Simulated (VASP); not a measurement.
# CuF2 (P4_2/mnm) in VASP: further runs

Runs on CuF2. Level: PBE+D3(BJ)+U. Tasks: single point.

Program: VASP 6.6.1. These are calculated values, not measurements. Logs are shortened: lines on timing, memory, paths and dates and some standing lists are left out, and cuts for length are marked.

## (1) The cell of the first run

Symmetry: P4_2/mnm, No. 136, tetragonal system. Conventional cell: a = 4.779 Å, b = 4.779 Å, c = 3.141 Å, α = 90.00°, β = 90.00°, γ = 90.00°. Within 2.7 Å of Cu (site symmetry mmm) lie 6 F at 2.05 Å. Within 2.7 Å of F (site symmetry m2m) lie 3 Cu at 2.05 Å and 1 F at 2.65 Å.

## (2) Single point, PBE+D3(BJ)+U, collinear spin

Input file INCAR:

```
ALGO = Normal ; EDIFF = 1E-6
ENCUT = 600 ; GGA = PE
GGA_COMPAT = False ; ISIF = 2
ISMEAR = 0 ; ISPIN = 2
IVDW = 12 ; LASPH = True
LCHARG = False ; LDAU = True
LDAUJ = 0 0 ; LDAUL = 2 -1
LDAUPRINT = 1 ; LDAUTYPE = 2
LDAUU = 2.61 0 ; LMAXMIX = 4
LORBIT = 11 ; LREAL = False
LWAVE = False ; MAGMOM = 0.7 0.7 0 0 0 0
NBANDS = 38 ; NELM = 200
PREC = Accurate ; SIGMA = 0.0826
```

Input file KPOINTS:

```
k-points
0
Gamma
  4 4 6
```

Input file POSCAR:

```
CuF2
1.0
    4.7787699700      0.0000000000      0.0000000000
    0.0000000000      4.7787699700      0.0000000000
    0.0000000000      0.0000000000      3.1413324500
Cu F
2 4
Direct
    0.0000000000      0.0000000000      0.0000000000
    0.5000000000      0.5000000000      0.5000000000
    0.3040000000      0.3040000000      0.0000000000
    0.6960000000      0.6960000000      0.0000000000
    0.8040000000      0.1960000000      0.5000000000
    0.1960000000      0.8040000000      0.5000000000
```

Potentials or basis: VASP PAW PBE potentials, release 64 (Cu, F).

Started as:

```console
$ cat potpaw_PBE.64/Cu/POTCAR potpaw_PBE.64/F/POTCAR > POTCAR
$ mpirun -np 1 vasp_std > vasp.out
```

OUTCAR:

```text
EDIFF = 1E-6
   ENCUT = 600
   GGA = PE
   ISIF = 2
   ISMEAR = 0
   ISPIN = 2
   IVDW = 12
   LASPH = True
   LORBIT = 11
   LREAL = False
   NELM = 200
   PREC = Accurate
 IVDW          = 12

 ion  position               nearest neighbor table
   1  0.000  0.000  0.000-   3 2.05   4 2.05   5 2.05   6 2.05   5 2.05   6 2.05
   2  0.500  0.500  0.500-   5 2.05   6 2.05   3 2.05   4 2.05   3 2.05   4 2.05
   3  0.304  0.304  0.000-   1 2.05   2 2.05   2 2.05
   4  0.696  0.696  0.000-   1 2.05   2 2.05   2 2.05
   5  0.804  0.196  0.500-   2 2.05   1 2.05   1 2.05
   6  0.196  0.804  0.500-   2 2.05   1 2.05   1 2.05

  LATTYP: Found a simple tetragonal cell.
 ALAT       =     4.7787699700
 C/A-ratio  =     0.6573516762

  Lattice vectors:

 A1 = (   4.7787699700,   0.0000000000,   0.0000000000)
 A2 = (   0.0000000000,   4.7787699700,   0.0000000000)
 A3 = (   0.0000000000,   0.0000000000,   3.1413324500)

Analysis of symmetry for initial positions (statically):
=====================================================================
 Subroutine PRICEL returns:
 Original cell was already a primitive cell.

 Routine SETGRP: Setting up the symmetry group for a
 simple tetragonal supercell.

 Subroutine GETGRP returns: Found 16 space group operations
 (whereof  8 operations were pure point group operations)
 out of a pool of 16 trial point group operations.

The static configuration has the point symmetry D_2h.
 The point group associated with its full space group is D_4h.

Analysis of symmetry for dynamics (positions and initial velocities):
=====================================================================
 Subroutine PRICEL returns:
 Original cell was already a primitive cell.

 Routine SETGRP: Setting up the symmetry group for a
 simple tetragonal supercell.

 Subroutine GETGRP returns: Found 16 space group operations
 (whereof  8 operations were pure point group operations)
 out of a pool of 16 trial point group operations.

The dynamic configuration has the point symmetry D_2h.
 The point group associated with its full space group is D_4h.

Analysis of structural, dynamic, and magnetic symmetry:
=====================================================================
 Subroutine PRICEL returns:
 Original cell was already a primitive cell.

 Routine SETGRP: Setting up the symmetry group for a
 simple tetragonal supercell.

 Subroutine GETGRP returns: Found 16 space group operations
 (whereof  8 operations were pure point group operations)
 out of a pool of 16 trial point group operations.

The overall configuration has the point symmetry D_2h.
 The point group associated with its full space group is D_4h.

 Subroutine INISYM returns: Found 16 space group operations
 (whereof  8 operations are pure point group operations),
 and found     1 'primitive' translations

----------------------------------------------------------------------------------------

                                     Primitive cell

  volume of cell :      71.7375

  direct lattice vectors                    reciprocal lattice vectors
     4.778769970  0.000000000  0.000000000     0.209258869  0.000000000  0.000000000
     0.000000000  4.778769970  0.000000000     0.000000000  0.209258869  0.000000000
     0.000000000  0.000000000  3.141332450     0.000000000  0.000000000  0.318336253

  length of vectors
     4.778769970  4.778769970  3.141332450     0.209258869  0.209258869  0.318336253

  position of ions in fractional coordinates (direct lattice)
     0.000000000  0.000000000  0.000000000
     0.500000000  0.500000000  0.500000000
     0.304000000  0.304000000  0.000000000
[... 153 lines left out ...]
  o =  0.9743  v = -0.5903  0.0000 -0.8072  0.0000 -0.0000  0.0000  0.0000  0.0000  0.0000  0.0000      0.0000  0.0000  0.0000  0.0000  0.0000  0.0000  0.0000  0.0000  0.0000  0.0000
  o =  0.9744  v = -0.0000 -0.7071 -0.0000 -0.7071  0.0000  0.0000  0.0000  0.0000  0.0000  0.0000      0.0000  0.0000  0.0000  0.0000  0.0000  0.0000  0.0000  0.0000  0.0000  0.0000
  o =  0.9745  v = -0.0000  0.0000 -0.0000  0.0000  1.0000  0.0000  0.0000  0.0000  0.0000  0.0000      0.0000  0.0000  0.0000  0.0000  0.0000  0.0000  0.0000  0.0000  0.0000  0.0000
  o =  1.0003  v = -0.8072 -0.0000  0.5903  0.0000 -0.0000  0.0000  0.0000  0.0000  0.0000  0.0000      0.0000  0.0000  0.0000  0.0000  0.0000  0.0000  0.0000  0.0000  0.0000  0.0000
  o =  1.0023  v =  0.0000 -0.7071 -0.0000  0.7071  0.0000  0.0000  0.0000  0.0000  0.0000  0.0000      0.0000  0.0000  0.0000  0.0000  0.0000  0.0000  0.0000  0.0000  0.0000  0.0000

atom =   2  type =  1  l = 2

 onsite density matrix

spin component  1

  0.9912  0.0000  0.0124  0.0000  0.0000
  0.0000  0.9883  0.0000  0.0140  0.0000
  0.0124  0.0000  0.9834  0.0000  0.0000
  0.0000  0.0140  0.0000  0.9883  0.0000
  0.0000  0.0000  0.0000  0.0000  0.9745

spin component  2

  0.9540  0.0000 -0.0094  0.0000  0.0000
  0.0000  0.6266  0.0000 -0.3430  0.0000
 -0.0094  0.0000  0.9693  0.0000  0.0000
  0.0000 -0.3430  0.0000  0.6266  0.0000
  0.0000  0.0000  0.0000  0.0000  0.9732

 occupancies and eigenvectors

  o =  0.2836  v =  0.0000  0.0000  0.0000  0.0000  0.0000  0.0000 -0.7071 -0.0000 -0.7071 -0.0000      0.0000  0.0000  0.0000  0.0000  0.0000  0.0000  0.0000  0.0000  0.0000  0.0000
  o =  0.9495  v =  0.0000  0.0000  0.0000  0.0000  0.0000 -0.9034  0.0000 -0.4289  0.0000  0.0000      0.0000  0.0000  0.0000  0.0000  0.0000  0.0000  0.0000  0.0000  0.0000  0.0000
  o =  0.9695  v =  0.0000  0.0000  0.0000  0.0000  0.0000  0.0000  0.7071  0.0000 -0.7071  0.0000      0.0000  0.0000  0.0000  0.0000  0.0000  0.0000  0.0000  0.0000  0.0000  0.0000
  o =  0.9732  v =  0.0000  0.0000  0.0000  0.0000  0.0000  0.0000  0.0000 -0.0000  0.0000 -1.0000      0.0000  0.0000  0.0000  0.0000  0.0000  0.0000  0.0000  0.0000  0.0000  0.0000
  o =  0.9737  v =  0.0000  0.0000  0.0000  0.0000  0.0000 -0.4289  0.0000  0.9034  0.0000 -0.0000      0.0000  0.0000  0.0000  0.0000  0.0000  0.0000  0.0000  0.0000  0.0000  0.0000
  o =  0.9743  v = -0.5903  0.0000  0.8072  0.0000  0.0000  0.0000  0.0000  0.0000  0.0000  0.0000      0.0000  0.0000  0.0000  0.0000  0.0000  0.0000  0.0000  0.0000  0.0000  0.0000
  o =  0.9744  v =  0.0000  0.7071  0.0000 -0.7071 -0.0000  0.0000  0.0000  0.0000  0.0000  0.0000      0.0000  0.0000  0.0000  0.0000  0.0000  0.0000  0.0000  0.0000  0.0000  0.0000
  o =  0.9745  v =  0.0000  0.0000 -0.0000 -0.0000  1.0000  0.0000  0.0000  0.0000  0.0000  0.0000      0.0000  0.0000  0.0000  0.0000  0.0000  0.0000  0.0000  0.0000  0.0000  0.0000
  o =  1.0003  v = -0.8072  0.0000 -0.5903  0.0000 -0.0000  0.0000  0.0000  0.0000  0.0000  0.0000      0.0000  0.0000  0.0000  0.0000  0.0000  0.0000  0.0000  0.0000  0.0000  0.0000
  o =  1.0023  v =  0.0000  0.7071 -0.0000  0.7071  0.0000  0.0000  0.0000  0.0000  0.0000  0.0000      0.0000  0.0000  0.0000  0.0000  0.0000  0.0000  0.0000  0.0000  0.0000  0.0000

 number of electron      49.9999961 magnetization       2.0000045

 Free energy of the ion-electron system (eV)
  ---------------------------------------------------
  ext. energy  EPLUGINS =         0.00000000
  ---------------------------------------------------
  free energy    TOTEN  =       -22.21179090 eV

  energy without entropy =      -22.21108537  energy(sigma->0) =      -22.21143813

 E-fermi :   1.3064     XC(G=0): -10.0514

 val. band max:        1.2834537328   @ k =   0.0000   0.0000   0.0000
 cond. band min:       1.4007929495   @ k =   0.5000   0.5000   0.5000
 fundamental gap:      0.1173392166
 Fermi energy:         1.3063536429

 spin component 1

 k-point     1 :       0.0000    0.0000    0.0000
  band No.  band energies     occupation
      1     -21.7773      1.00000
      2     -21.1073      1.00000
      3     -21.1073      1.00000
      4     -21.1041      1.00000
      5      -5.7816      1.00000
      6      -4.9357      1.00000
[... 949 lines left out ...]
     36      17.4730      0.00000
     37      19.3195      0.00000
 Fermi energy:         1.3063536429

 spin component 2

 k-point     1 :       0.0000    0.0000    0.0000
  band No.  band energies     occupation
      1     -21.5808      1.00000
      2     -20.9003      1.00000
      3     -20.9003      1.00000
      4     -20.8926      1.00000
      5      -5.5883      1.00000
      6      -4.5694      1.00000
[... 949 lines left out ...]
     36      17.5788      0.00000
     37      19.3681      0.00000
 [bands above 37 left out]

------------------------ aborting loop because EDIFF is reached ----------------------------------------

 Edisp (eV)   -0.83702

 E8    (eV) :    -0.2993

  FORCE on cell =-STRESS in cart. coord.  units (eV):
  Direction    XX          YY          ZZ          XY          YZ          ZX
  --------------------------------------------------------------------------------------
  -------------------------------------------------------------------------------------
  Total      -0.16670    -0.16670    -4.87773    -0.00000     0.00000     0.00000
  in kB      -3.72315    -3.72315  -108.93867    -0.00000     0.00000     0.00000
  external pressure =      -38.79 kB  Pullay stress =        0.00 kB

 VOLUME and BASIS-vectors are now :
 -----------------------------------------------------------------------------
  energy-cutoff  :      600.00
  volume of cell :       71.74
      direct lattice vectors                 reciprocal lattice vectors
     4.778769970  0.000000000  0.000000000     0.209258869  0.000000000  0.000000000
     0.000000000  4.778769970  0.000000000     0.000000000  0.209258869  0.000000000
     0.000000000  0.000000000  3.141332450     0.000000000  0.000000000  0.318336253

 POSITION                                       TOTAL-FORCE (eV/Angst)
 -----------------------------------------------------------------------------------
      0.00000      0.00000      0.00000        -0.000000      0.000000     -0.000000
      2.38938      2.38938      1.57067        -0.000000      0.000000     -0.000000
      1.45275      1.45275      0.00000         0.598173      0.598173      0.000000
      3.32602      3.32602      0.00000        -0.598173     -0.598173     -0.000000
      3.84213      0.93664      1.57067         0.598173     -0.598173     -0.000000
      0.93664      3.84213      1.57067        -0.598173      0.598173     -0.000000
 -----------------------------------------------------------------------------------
    total drift:                                0.000000     -0.000000     -0.000000

  FREE ENERGIE OF THE ION-ELECTRON SYSTEM (eV)
  ---------------------------------------------------
  free  energy   TOTEN  =       -23.0488100920 eV

  energy  without entropy=      -23.0481045618  energy(sigma->0) =      -23.04845733

 total charge

# of ion       s       p       d       tot
------------------------------------------
    1        0.255   0.276   9.058   9.589
    2        0.255   0.276   9.058   9.589
    3        1.733   4.333   0.000   6.066
    4        1.733   4.333   0.000   6.066
    5        1.733   4.333   0.000   6.066
    6        1.733   4.333   0.000   6.066
--------------------------------------------------
tot          7.441  17.884  18.116  43.441

 magnetization (x)

# of ion       s       p       d       tot
------------------------------------------
    1       -0.001   0.001   0.777   0.776
    2       -0.001   0.001   0.777   0.776
    3        0.002   0.106   0.000   0.108
    4        0.002   0.106   0.000   0.108
    5        0.002   0.106   0.000   0.108
    6        0.002   0.106   0.000   0.108
--------------------------------------------------
tot          0.005   0.423   1.553   1.982
```

Run time: 2.4 min. Hardware: 1 thread of Oxide Virtual Turin-like, shared host; peak memory 0.27 GiB.

What came out:

- Free energy: -23.0488 eV
- Pressure: -3.9 GPa
- Largest force: 0.846 eV/Å
- Band gap on the k mesh: 0.12 eV (least direct gap 0.60 eV)
- Net moment: 2.00 μB per cell
- Site moments: Cu +0.78; F +0.11 μB
- Valence electrons inside the program's atomic spheres: Cu 9.59; F 6.07
- Dispersion energy per atom: -0.140 eV

Forces in eV/Å, atoms in the order of the input:
```
Cu   0.000  0.000  0.000
Cu   0.000  0.000  0.000
F    0.598  0.598  0.000
F   -0.598 -0.598  0.000
F    0.598 -0.598  0.000
F   -0.598  0.598  0.000
```

Stress tensor (GPa, compression positive):
```
 -0.37   0.00   0.00
  0.00  -0.37   0.00
  0.00   0.00 -10.89
```

Eigenvalues of the final occupation matrices:
```tsv
site	spin	trace	eigenvalues
site 1 d	1	4.93	0.97 0.97 0.97 1.00 1.00
site 1 d	2	4.15	0.28 0.95 0.97 0.97 0.97
site 2 d	1	4.93	0.97 0.97 0.97 1.00 1.00
site 2 d	2	4.15	0.28 0.95 0.97 0.97 0.97
```

Caveat: three body term missing; the stress differs along the axes, from -11 to -0 GPa; semilocal functionals underestimate gaps, and a narrow one can read as zero. A k mesh can miss the band edges.

## (3) Single point, PBE+D3(BJ)+U, collinear spin

Input file INCAR:

```
SYSTEM = CuF2
ALGO = Normal
EDIFF = 1E-6
ENCUT = 600
GGA = PE
GGA_COMPAT = .FALSE.
ISIF = 2
ISMEAR = 0
ISPIN = 2
IVDW = 12
LASPH = .TRUE.
LCHARG = .FALSE.
LDAU = .TRUE.
LDAUJ = 0 0
LDAUL = 2 -1
LDAUPRINT = 1
LDAUTYPE = 2
LDAUU = 2.61 0
LMAXMIX = 4
LORBIT = 11
LREAL = .FALSE.
LWAVE = .FALSE.
MAGMOM = 0.7 0.7 0 0 0 0
NBANDS = 38
NELM = 200
PREC = Accurate
SIGMA = 0.0826
```

Input file KPOINTS:

```
k-points
0
G
  4 4 6
  0 0 0
```

POSCAR is that of step 2.

Potentials or basis: VASP PAW PBE potentials, release 64 (Cu, F).

Started as:

```console
$ cat potpaw_PBE.64/Cu/POTCAR potpaw_PBE.64/F/POTCAR > POTCAR
$ mpirun -np 1 vasp_std > vasp.out
```

Run time: 1.8 min. Hardware: 1 thread of Oxide Virtual Turin-like, shared host; peak memory 0.27 GiB.

It converged, with:

* Free energy: -23.0488 eV
* Pressure: -3.9 GPa
* Largest force: 0.846 eV/Å
* Band gap on the k mesh: 0.12 eV (least direct gap 0.60 eV)
* Net moment: 2.00 μB per cell
* Site moments: Cu +0.78; F +0.11 μB
* Valence electrons inside the program's atomic spheres: Cu 9.59; F 6.07
* Dispersion energy per atom: -0.140 eV

Forces in eV/Å, atoms in the order of the input:
```
Cu   0.000  0.000  0.000
Cu   0.000  0.000  0.000
F    0.598  0.598  0.000
F   -0.598 -0.598  0.000
F    0.598 -0.598  0.000
F   -0.598  0.598  0.000
```

Stress tensor (GPa, compression positive):
```
 -0.37   0.00   0.00
  0.00  -0.37   0.00
  0.00   0.00 -10.89
```

Levels at points of the mesh, in eV from the valence-band top:
Spin up:
```tsv
k point	band 23	band 24	band 25	band 26	band 27	band 28	band 29	band 30
(0.00, 0.00, 0.00)	-2.13	-1.80	-1.80	-0.66	2.91	8.78	8.87	8.87
(0.50, 0.00, 0.00)	-1.97	-1.97	-1.34	-1.34	5.35	5.35	9.82	9.82
(0.50, 0.50, 0.00)	-1.95	-1.95	-1.81	-1.81	6.36	6.36	8.15	8.15
(0.00, 0.00, 0.50)	-2.16	-2.16	-1.74	-1.74	7.63	7.63	11.06	11.06
(0.50, 0.00, 0.50)	-2.10	-2.10	-0.94	-0.94	8.27	8.27	9.40	9.40
(0.50, 0.50, 0.50)	-2.39	-2.39	-1.42	-1.42	7.77	7.77	10.54	10.54
```
Spin down:
```csv
k point,band 22,band 23,band 24,band 25,band 26,band 27
"(0.00, 0.00, 0.00)",-1.87,-1.69,0.00,0.63,0.63,3.03
"(0.50, 0.00, 0.00)",-2.00,-0.68,-0.68,0.58,0.58,5.49
"(0.50, 0.50, 0.00)",-1.77,-1.24,-1.24,0.62,0.62,6.56
"(0.00, 0.00, 0.50)",-1.78,-1.01,-1.01,0.13,0.13,7.82
"(0.50, 0.00, 0.50)",-1.72,-1.02,-1.02,0.46,0.46,8.51
"(0.50, 0.50, 0.50)",-2.01,-0.72,-0.72,0.12,0.12,7.95
```

Eigenvalues of the final occupation matrices:
```tsv
site	spin	trace	eigenvalues
site 1 d	1	4.93	0.97 0.97 0.97 1.00 1.00
site 1 d	2	4.15	0.28 0.95 0.97 0.97 0.97
site 2 d	1	4.93	0.97 0.97 0.97 1.00 1.00
site 2 d	2	4.15	0.28 0.95 0.97 0.97 0.97
```

Caveat: three body term missing; the stress differs along the axes, from -11 to -0 GPa; semilocal functionals underestimate gaps, and a narrow one can read as zero. A k mesh can miss the band edges.
